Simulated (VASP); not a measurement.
Calculation: PBE GGA, VASP's PBE PAW potentials (set 64) (plane waves; VASP).

Input for VASP

### KPOINTS
```
Automatic mesh
0
G
15 15 8
```

### POSCAR
```
ZrSe2
1
    1.9020956503    -3.2945265410     0.0000000000
    1.9020956503     3.2945265410     0.0000000000
   -0.0000000000     0.0000000000     6.6444659285
Zr Se
1 2
Direct
  0.0000000000   0.0000000000   0.0000000000
  0.3333330000   0.6666670000   0.2378260146
  0.6666670000   0.3333330000   0.7621739854
```

**INCAR**
```
SYSTEM = ZrSe2
PREC = Accurate
ENCUT = 400
EDIFF = 1E-7
NELM = 100
ALGO = Normal
LREAL = .FALSE.
LASPH = .TRUE.
ISMEAR = 0
SIGMA = 0.01
GGA = PE
LMAXMIX = 4
LWAVE = .FALSE.
LCHARG = .FALSE.
LOPTICS = .TRUE.
NBANDS = 48
NEDOS = 1001
CSHIFT = 0.1
```

POTCAR, in this order: Zr_sv Se (PBE.64 set). Program: vasp_std.

Output of the run:

File OSZICAR:
```
       N       E                     dE             d eps       ncg     rms          rms(c)
DAV:   1     0.140199273502E+03    0.14020E+03   -0.84053E+03 18456   0.368E+02
DAV:   2    -0.146846874810E+02   -0.15488E+03   -0.14764E+03 22256   0.127E+02
DAV:   3    -0.211531408300E+02   -0.64685E+01   -0.63649E+01 25184   0.229E+01
DAV:   4    -0.212861125520E+02   -0.13297E+00   -0.13273E+00 22936   0.266E+00
DAV:   5    -0.212881106329E+02   -0.19981E-02   -0.19980E-02 23248   0.290E-01    0.132E+01
DAV:   6    -0.196726789562E+02    0.16154E+01   -0.30429E+00 21000   0.485E+00    0.528E+00
DAV:   7    -0.196040114486E+02    0.68668E-01   -0.16010E-01 20712   0.127E+00    0.264E+00
DAV:   8    -0.196005719459E+02    0.34395E-02   -0.31759E-02 23320   0.677E-01    0.461E-01
DAV:   9    -0.196013323530E+02   -0.76041E-03   -0.58858E-03 21160   0.261E-01    0.193E-01
DAV:  10    -0.196016087986E+02   -0.27645E-03   -0.84313E-04 21976   0.932E-02    0.898E-02
DAV:  11    -0.196016021103E+02    0.66883E-05   -0.95335E-05 21448   0.244E-02    0.248E-02
DAV:  12    -0.196016217039E+02   -0.19594E-04   -0.15855E-05 21264   0.108E-02    0.863E-03
DAV:  13    -0.196016231878E+02   -0.14839E-05   -0.28340E-06 22200   0.395E-03    0.266E-03
DAV:  14    -0.196016234958E+02   -0.30796E-06   -0.65955E-07 21192   0.235E-03    0.109E-03
DAV:  15    -0.196016235586E+02   -0.62796E-07   -0.51359E-08 19856   0.675E-04
   1 F= -.19601624E+02 E0= -.19601624E+02  d E =-.583376E-15
 imaginary and real dielectric function
```

OUTCAR:
```
------------------------ aborting loop because EDIFF is reached ----------------------------------------
  FORCE on cell =-STRESS in cart. coord.  units (eV):
  Direction    XX          YY          ZZ          XY          YZ          ZX
  --------------------------------------------------------------------------------------
  Total       -0.0737227     -0.0737227      0.1025008     -0.0000000     -0.0000000     -0.0000000
  in kB       -1.4183916     -1.4183918      1.9720711     -0.0000000     -0.0000000     -0.0000000
  external PRESSURE =      -0.2882374 kB  Pullay stress =       0.0000000 kB
  volume of cell :       83.28
      direct lattice vectors                 reciprocal lattice vectors
     1.902095650 -3.294526541  0.000000000     0.262867958 -0.151766876  0.000000000
     1.902095650  3.294526541  0.000000000     0.262867958  0.151766876  0.000000000
     0.000000000  0.000000000  6.644465928     0.000000000  0.000000000  0.150501186
  FREE ENERGIE OF THE ION-ELECTRON SYSTEM (eV)
  ---------------------------------------------------
  free  energy   TOTEN  =       -19.6016235586 eV

  energy  without entropy=      -19.6016235586  energy(sigma->0) =      -19.60162356

 plasma frequency squared (from intraband transitions) (eV^2)
  --------------------------------------------------------------------------------------
       0.000      -0.000      -0.000
      -0.000       0.000       0.000
      -0.000       0.000       0.000

 plasma frequency squared (from interband transitions, int dw w eps(2)(w)) (eV^2)
  --------------------------------------------------------------------------------------
     361.481       0.000      -0.000       0.000       0.000       0.000
      -0.000      -0.000     361.481       0.000       0.000      -0.000
       0.000      -0.000       0.000       0.000     361.794       0.000
```
(Selected blocks of OUTCAR.)

Without a dispersion term in the relaxation, distances and binding between the weakly bound layers, chains or molecules are unreliable, and so is what depends on them.

The compound is ZrSe2 in the 1T layered structure. It was relaxed first, which changed the volume by +10 %.
